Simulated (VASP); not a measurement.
# ZnSb with r2SCAN: from relaxation to properties, part 4 of 6

How well does r2SCAN reproduce what experiment finds for ZnSb? The cell is relaxed first, and properties follow on it. Left out of this account: 1 further run (phonons: its modes failed a check). The start is a cell from a database of measured crystal structures.

VASP 6.6.1; r2SCAN; plane waves and PAW (Zn, Sb).

So far, gap on the k-mesh (eV): step 2 (full relaxation (r2SCAN)) 0.470; step 3 (single point with fields (r2SCAN)) 0.470; step 5 (density of states (r2SCAN)) 0.562.

## (6) Optical spectrum (r2SCAN)

LOPTICS sums transitions from filled to empty bands. NBANDS is raised for it.

File INCAR:

```
SYSTEM = ZnSb
PREC = Accurate
ENCUT = 400
EDIFF = 1E-06
NELM = 100
ISMEAR = 0
SIGMA = 0.05
LREAL = .FALSE.
ALGO = Normal
METAGGA = R2SCAN
LASPH = .TRUE.
NBANDS = 196
LORBIT = 11
LWAVE = .FALSE.
LCHARG = .FALSE.
KPAR = 8
LOPTICS = .TRUE.
NEDOS = 1500
CSHIFT = 0.1
```

File POSCAR:

```
ZnSb
1.0
    6.2166224712      0.0000000000      0.0000000000
    0.0000000000      7.7367011607      0.0000000000
    0.0000000000      0.0000000000      8.1178643578
Zn Sb
8 8
Direct
    0.4635922419      0.1047146190      0.8715094253
    0.0364077581      0.8952853810      0.3715094253
    0.9635922419      0.3952853810      0.1284905747
    0.5364077581      0.6047146190      0.6284905747
    0.5364077581      0.8952853810      0.1284905747
    0.9635922419      0.1047146190      0.6284905747
    0.0364077581      0.6047146190      0.8715094253
    0.4635922419      0.3952853810      0.3715094253
    0.1423131241      0.0838419336      0.1082418470
    0.3576868759      0.9161580664      0.6082418470
    0.6423131241      0.4161580664      0.8917581530
    0.8576868759      0.5838419336      0.3917581530
    0.8576868759      0.9161580664      0.8917581530
    0.6423131241      0.0838419336      0.3917581530
    0.3576868759      0.5838419336      0.1082418470
    0.1423131241      0.4161580664      0.6082418470
```

File KPOINTS:

```
Automatic mesh
0
Gamma
6 5 4
0 0 0
```

PAW data sets: Zn and Sb (PBE family, release 64).

Command:

```sh
> mpirun -np 8 vasp_std
```

The program printed:

```text
[banner, memory and clock lines left out]
running    8 mpi-ranks, on    1 nodes
 distrk:  each k-point on    1 cores,    8 groups
 distr:  one band on    1 cores,    1 groups

 POSCAR found type information on POSCAR ZnSb
 POSCAR found :  2 types and      16 ions
 [... a notice as in an earlier step ...]

 [... a notice as in an earlier step ...]

 LDA part: xc-table for (None), standard interpolation
 POSCAR, INCAR and KPOINTS ok, starting setup
 FFT: planning ... GRIDC
 FFT: planning ... GRID_SOFT
 FFT: planning ... GRID
 WAVECAR not read
 entering main loop
       N       E                     dE             d eps       ncg     rms          rms(c)
DAV:   1     0.630008025125E+03    0.63001E+03   -0.38687E+04 14120   0.645E+02
DAV:   2    -0.154075785936E+03   -0.78408E+03   -0.71174E+03 14112   0.182E+02
DAV:   3    -0.288536430801E+03   -0.13446E+03   -0.12660E+03 16152   0.746E+01
DAV:   4    -0.294986702375E+03   -0.64503E+01   -0.64024E+01 16200   0.170E+01
DAV:   5    -0.295057019898E+03   -0.70318E-01   -0.70303E-01 15984   0.179E+00    0.961E+00
DAV:   6    -0.277951213798E+03    0.17106E+02   -0.63456E+00 19440   0.145E+01    0.935E+00
DAV:   7    -0.277796268882E+03    0.15494E+00   -0.77633E-01 16824   0.361E+00    0.593E+00
DAV:   8    -0.277894538990E+03   -0.98270E-01   -0.38761E-01 16320   0.218E+00    0.128E+00
DAV:   9    -0.277880166678E+03    0.14372E-01   -0.84013E-02 18392   0.152E+00    0.360E-01
DAV:  10    -0.277881701485E+03   -0.15348E-02   -0.77416E-03 15696   0.230E-01    0.189E-01
DAV:  11    -0.277881249430E+03    0.45205E-03   -0.10978E-03 16968   0.201E-01    0.550E-02
DAV:  12    -0.277881260301E+03   -0.10871E-04   -0.15049E-04 15312   0.243E-02    0.220E-02
DAV:  13    -0.277881144571E+03    0.11573E-03   -0.31189E-05 15832   0.242E-02    0.170E-02
DAV:  14    -0.277881151995E+03   -0.74241E-05   -0.43226E-06 14512   0.506E-03    0.108E-02
DAV:  15    -0.277881154263E+03   -0.22680E-05   -0.78996E-07 14088   0.156E-03    0.206E-03
DAV:  16    -0.277881158275E+03   -0.40119E-05   -0.11804E-07  8288   0.117E-03    0.113E-03
DAV:  17    -0.277881160412E+03   -0.21373E-05   -0.25072E-08  8072   0.413E-04    0.137E-04
DAV:  18    -0.277881160320E+03    0.92643E-07   -0.34119E-09  8020   0.166E-04
   1 F= -.27788116E+03 E0= -.27788116E+03  d E =-.119196E-10
 optical routines
 imaginary and real dielectric function
 direction            1
 direction            2
 direction            3
```

The job ended after 22 min (8 MPI ranks of Intel Xeon Platinum 8375C at 2.90GHz (Ice Lake), shared host; peak memory 19 GiB).

OUTCAR, selected parts (step 6):

```text
   k-points           NKPTS =     36   k-points in BZ     NKDIM =     36   number of bands    NBANDS=    196

   NELECT =     136.0000    total number of electrons

 E-fermi :   5.0386

 k-point     6 :       0.1667    0.2000    0.0000
  band No.  band energies     occupation
    ...
     64       3.3279      2.00000
     65       3.4907      2.00000
     66       3.6427      2.00000
     67       3.8061      2.00000
     68       4.2707      2.00000
     69       5.5699      0.00000
     70       5.8428      0.00000
     71       6.0354      0.00000
     72       6.9473      0.00000
     73       6.9757      0.00000
    ...

  Total        0.0902880     -0.1434304      0.0341376      0.0000000      0.0000000      0.0000000
  in kB        0.3705003     -0.5885721      0.1400850      0.0000000      0.0000000      0.0000000
  external PRESSURE =      -0.0259956 kB  Pullay stress =       0.0000000 kB

 POSITION                                       TOTAL-FORCE (eV/Angst)
 -----------------------------------------------------------------------------------
      2.88198      0.81015      7.07480         0.006656     -0.014114     -0.004622
      0.22633      6.92656      3.01586        -0.006656      0.014114     -0.004622
      5.99029      3.05820      1.04307         0.006656      0.014114      0.004622
      3.33464      4.67850      5.10200        -0.006656     -0.014114      0.004622
      3.33464      6.92656      1.04307        -0.006656      0.014114      0.004622
      5.99029      0.81015      5.10200         0.006656     -0.014114      0.004622
      0.22633      4.67850      7.07480        -0.006656     -0.014114     -0.004622
      2.88198      3.05820      3.01586         0.006656      0.014114     -0.004622
      0.88471      0.64866      0.87869         0.008581     -0.014271      0.003672
      2.22360      7.08804      4.93762        -0.008581      0.014271      0.003672
      3.99302      3.21969      7.23917         0.008581      0.014271     -0.003672
      5.33192      4.51701      3.18024        -0.008581     -0.014271     -0.003672
      5.33192      7.08804      7.23917        -0.008581      0.014271     -0.003672
      3.99302      0.64866      3.18024         0.008581     -0.014271     -0.003672
      2.22360      4.51701      0.87869        -0.008581     -0.014271      0.003672
      0.88471      3.21969      4.93762         0.008581      0.014271      0.003672
 -----------------------------------------------------------------------------------
    total drift:                               -0.000000      0.000000      0.000000

  FREE ENERGIE OF THE ION-ELECTRON SYSTEM (eV)
  ---------------------------------------------------
  free  energy   TOTEN  =      -277.8811603197 eV

  energy  without entropy=     -277.8811603197  energy(sigma->0) =     -277.88116032

 plasma frequency squared (from intraband transitions) (eV^2)
  --------------------------------------------------------------------------------------
       0.000       0.000       0.000
       0.000       0.000       0.000
       0.000       0.000       0.000

[... 15 parts as in an earlier step ...]

[... 1 further part left out ...]
```

With so small a gap the low-energy part of the spectrum hangs on the few k-points near the gap and is not converged. These are independent-particle spectra without excitons or local fields, and fine structure depends on the mesh and on CSHIFT.

This step gave:

- electronic steps: 18
- bands: 196
- Fermi energy: 5.039 eV
- pressure: -0.002600 GPa

The imaginary dielectric function has structure finer than the step of the table below, so its rows give means over 1 eV, whole bins alone (the curve runs from 0 to 25.0 eV). Peaks (eV: height): xx 2.1: 48.5; yy 2.8: 30.6; zz 0.7: 7.67, 2.4: 27.5, 2.9: 28.8.

Imaginary dielectric function against photon energy; means over each step:

```
photon energy (eV)     xx     yy     zz
                 1   2.53   5.48   6.21
                 2   34.7   19.7   20.5
                 3   28.5   24.8   24.0
                 4   12.8   14.7   15.5
                 5   6.92   8.70   8.63
                 6   3.91   5.32   5.05
                 7   2.26   3.19   3.13
                 8   1.46   1.93   1.80
                 9   1.17   1.42   1.38
                10  0.864   1.09   1.05
                11  0.679  0.804  0.723
                12  0.587  0.621  0.625
                13  0.500  0.502  0.503
                14  0.387  0.411  0.415
                15  0.336  0.334  0.349
                16  0.297  0.292  0.305
                17  0.257  0.249  0.256
                18  0.217  0.226  0.228
                19  0.203  0.198  0.204
                20  0.179  0.170  0.175
                21  0.169  0.163  0.165
                22  0.155  0.149  0.151
                23  0.135  0.131  0.132
                24  0.116  0.120  0.119
```

Table of real dielectric function by photon energy:

```
photon energy (eV)       xx       yy       zz
                 0     23.8     20.7     22.4
                 1     28.8     26.5     22.9
                 2     34.6     20.2     25.2
                 3    -7.46   -0.280     1.35
                 4    -10.2    -3.87    -4.27
                 5    -6.92    -5.81    -5.97
                 6    -5.08    -4.32    -4.45
                 7    -3.63    -3.84    -4.01
                 8    -2.51    -2.71    -2.73
                 9    -1.75    -1.96    -1.92
                10    -1.26    -1.38    -1.43
                11   -0.850    -1.02   -0.985
                12   -0.603   -0.716   -0.643
                13   -0.378   -0.459   -0.422
                14   -0.213   -0.262   -0.249
                15  -0.0406  -0.0984  -0.0824
                16   0.0741   0.0193   0.0408
                17    0.145    0.128    0.129
                18    0.240    0.235    0.225
                19    0.307    0.286    0.290
                20    0.372    0.360    0.354
                21    0.421    0.410    0.413
                22    0.458    0.456    0.449
                23    0.496    0.491    0.489
                24    0.527    0.527    0.529
```

The mean of ε2 over directions passes 5 % of its top at 0.61 eV, against a least direct gap of 0.70 eV on this mesh; what lies under the gap is the tail of the broadening by CSHIFT. The indirect gap (0.34 eV in the band run) doesn't show, since phonons are left out.

## (7) Volume scan with r2SCAN

An equation of state needs energies on both sides of the minimum, all on one mesh and cutoff.

File INCAR:

```
SYSTEM = ZnSb
PREC = Accurate
ENCUT = 400
EDIFF = 1E-06
NELM = 100
ISMEAR = 0
SIGMA = 0.05
LREAL = .FALSE.
ALGO = Normal
METAGGA = R2SCAN
LASPH = .TRUE.
NBANDS = 84
LORBIT = 11
LWAVE = .FALSE.
LCHARG = .FALSE.
KPAR = 4
NCORE = 2
ISIF = 2
```

POSCAR: that of step 6 with these lines changed.

```diff
@@ -2,5 +2,5 @@
 1.0
-    6.2166224712      0.0000000000      0.0000000000
-    0.0000000000      7.7367011607      0.0000000000
-    0.0000000000      0.0000000000      8.1178643578
+    6.0897170159      0.0000000000      0.0000000000
+    0.0000000000      7.5787649843      0.0000000000
+    0.0000000000      0.0000000000      7.9521471573
 Zn Sb
```

File KPOINTS:

```
Automatic mesh
0
Gamma
4 3 3
0 0 0
```

Command:

```sh
> mpirun -np 8 vasp_std
```

The program printed:

```text
[... set-up lines as in an earlier step ...]
 entering main loop
       N       E                     dE             d eps       ncg     rms          rms(c)
DAV:   1     0.668005713656E+03    0.66801E+03   -0.50656E+04  2016   0.154E+03
DAV:   2    -0.187746251145E+03   -0.85575E+03   -0.83009E+03  2016   0.379E+02
DAV:   3    -0.290044775156E+03   -0.10230E+03   -0.99397E+02  2184   0.133E+02
DAV:   4    -0.294275897239E+03   -0.42311E+01   -0.41955E+01  2304   0.266E+01
DAV:   5    -0.294326744281E+03   -0.50847E-01   -0.50791E-01  2288   0.274E+00    0.107E+01
DAV:   6    -0.277545432932E+03    0.16781E+02   -0.11947E+01  2412   0.360E+01    0.994E+00
DAV:   7    -0.277416432263E+03    0.12900E+00   -0.14273E+00  2336   0.928E+00    0.626E+00
DAV:   8    -0.277514730166E+03   -0.98298E-01   -0.53872E-01  2280   0.522E+00    0.147E+00
DAV:   9    -0.277498743359E+03    0.15987E-01   -0.15382E-01  2284   0.415E+00    0.373E-01
DAV:  10    -0.277500049692E+03   -0.13063E-02   -0.11414E-02  2140   0.484E-01    0.227E-01
DAV:  11    -0.277499337226E+03    0.71247E-03   -0.37169E-03  2592   0.535E-01    0.420E-02
DAV:  12    -0.277499441496E+03   -0.10427E-03   -0.65229E-04  2296   0.190E-01    0.516E-02
DAV:  13    -0.277499304607E+03    0.13689E-03   -0.12258E-04  2332   0.113E-01    0.203E-02
DAV:  14    -0.277499276752E+03    0.27855E-04   -0.42265E-05  2328   0.455E-02    0.870E-03
DAV:  15    -0.277499289870E+03   -0.13118E-04   -0.93342E-06  2128   0.275E-02    0.544E-03
DAV:  16    -0.277499290944E+03   -0.10739E-05   -0.50410E-07  1140   0.325E-03    0.218E-03
DAV:  17    -0.277499288879E+03    0.20648E-05   -0.19243E-07  1128   0.281E-03    0.691E-04
DAV:  18    -0.277499290130E+03   -0.12512E-05   -0.10976E-07  1116   0.112E-03    0.399E-04
DAV:  19    -0.277499290364E+03   -0.23346E-06   -0.10457E-08  1116   0.823E-04
   1 F= -.27749929E+03 E0= -.27749929E+03  d E =-.654570E-13
```

Run time: 3.2 min. Hardware: 8 MPI ranks; peak memory 2.5 GiB.

OUTCAR, selected parts (step 7):

```text
   ENCUT  =  400.0 eV  29.40 Ry    5.42 a.u.   9.93 12.36 12.97*2*pi/ulx,y,z

   NELECT =     136.0000    total number of electrons

 E-fermi :   5.7486

 k-point     1 :       0.0000    0.0000    0.0000
  band No.  band energies     occupation
    ...
     64       3.6360      2.00000
     65       3.8172      2.00000
     66       4.2842      2.00000
     67       4.5219      2.00000
     68       4.5708      2.00000
     69       6.2569      0.00000
     70       6.9673      0.00000
     71       7.0638      0.00000
     72       7.5296      0.00000
     73       7.8219      0.00000
    ...

  Total        9.3211402     10.0386142     10.0520902      0.0000000      0.0000000      0.0000000
  in kB       40.6911217     43.8232302     43.8820591      0.0000000      0.0000000      0.0000000
  external PRESSURE =      42.7988037 kB  Pullay stress =       0.0000000 kB

 POSITION                                       TOTAL-FORCE (eV/Angst)
 -----------------------------------------------------------------------------------
      2.82315      0.79361      6.93037        -0.047825     -0.008820      0.033287
      0.22171      6.78516      2.95430         0.047825      0.008820      0.033287
      5.86800      2.99578      1.02178        -0.047825      0.008820     -0.033287
      3.26657      4.58299      4.99785         0.047825     -0.008820     -0.033287
      3.26657      6.78516      1.02178         0.047825      0.008820     -0.033287
      5.86800      0.79361      4.99785        -0.047825     -0.008820     -0.033287
      0.22171      4.58299      6.93037         0.047825     -0.008820      0.033287
      2.82315      2.99578      2.95430        -0.047825      0.008820      0.033287
      0.86665      0.63542      0.86076         0.172438      0.136879      0.126519
      2.17821      6.94335      4.83683        -0.172438     -0.136879      0.126519
      3.91151      3.15396      7.09139         0.172438     -0.136879     -0.126519
      5.22307      4.42480      3.11532        -0.172438      0.136879     -0.126519
      5.22307      6.94335      7.09139        -0.172438     -0.136879     -0.126519
      3.91151      0.63542      3.11532         0.172438      0.136879     -0.126519
      2.17821      4.42480      0.86076        -0.172438      0.136879      0.126519
      0.86665      3.15396      4.83683         0.172438     -0.136879      0.126519
 -----------------------------------------------------------------------------------
    total drift:                                0.000000     -0.000000      0.000000

  FREE ENERGIE OF THE ION-ELECTRON SYSTEM (eV)
  ---------------------------------------------------
  free  energy   TOTEN  =      -277.4992903636 eV

  energy  without entropy=     -277.4992903636  energy(sigma->0) =     -277.49929036

[... 4 parts as in an earlier step ...]

[... 12 further parts left out ...]
```

The scan keeps the cell's shape and the fractional positions fixed.

This step gave:

```yaml
electronic_steps: 19
bands: 84
irreducible_k_points: 12
free_energy_toten: -277.4993 eV
fermi_energy: 5.749 eV
pressure: 4.280 GPa
conduction_bottom_at_k: 0, 0, 0.3333
gap_on_the_k_mesh: 0.5610 eV
least_direct_gap_on_the_k_mesh: 0.8807 eV
```

Force by atom:

```
atom  x (eV/Å)  y (eV/Å)  z (eV/Å)   size
 Zn1    -0.048    -0.009     0.033  0.059
 Zn2     0.048     0.009     0.033  0.059
 Zn3    -0.048     0.009    -0.033  0.059
 Zn4     0.048    -0.009    -0.033  0.059
 Zn5     0.048     0.009    -0.033  0.059
 Zn6    -0.048    -0.009    -0.033  0.059
 Zn7     0.048    -0.009     0.033  0.059
 Zn8    -0.048     0.009     0.033  0.059
 Sb9     0.172     0.137     0.127  0.254
Sb10    -0.172    -0.137     0.127  0.254
Sb11     0.172    -0.137    -0.127  0.254
Sb12    -0.172     0.137    -0.127  0.254
Sb13    -0.172    -0.137    -0.127  0.254
Sb14     0.172     0.137    -0.127  0.254
Sb15    -0.172     0.137     0.127  0.254
Sb16     0.172    -0.137     0.127  0.254
```

The pressure here is 4.28 GPa.

(Continued in part 5 of 6.)

[Lines on the potential files, build, host, timing and source positions are cut from VASP's logs without a mark.]

[Logs are printed without paths, hosts, clocks, repeated set-up lines and the standing remarks that a program may print on its own settings, such as how far it seeks lower states.]

[Hosts, paths, dates, database ids (printed as entryN), source tags and the programs' standing remarks are cut or masked in the printed files.]

[A measured line is paired with the nearest computed mode of its activity, which favours agreement.]

[In band tables of VASP the shares of atoms and orbitals are scaled to a sum of 1 inside the atoms' spheres.]
